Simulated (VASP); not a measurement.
Input:

```xyz
3
Lattice="0.0000 2.1909 2.1585 2.1909 0.0000 2.1585 2.1909 2.1909 0.0000" Properties=species:S:1:pos:R:3 pbc="T T T"
Be     1.0955     1.0955     1.0793
Be     3.2864     3.2864     3.2378
C      4.3818     2.1909     2.1585
```

All values below come from PBEsol GGA, VASP's PBE PAW potentials (set 64) (plane waves; VASP 6.6.1). Numerical set-up: 600 eV cut-off, 8×8×8 Γ-centred mesh, Gaussian smearing of 0.050 eV, potentials Be C.

Question: Predict the energy per atom (σ→0), pressure.

Answer: 
The energy per atom (σ→0) is -6.132 eV/atom and the pressure comes out as -61.0 kbar.

Total energies compare only between runs with the same potentials, cut-off and functional.

The compound is Be2C in the antifluorite structure. This cell was strained or had an atom moved on purpose.
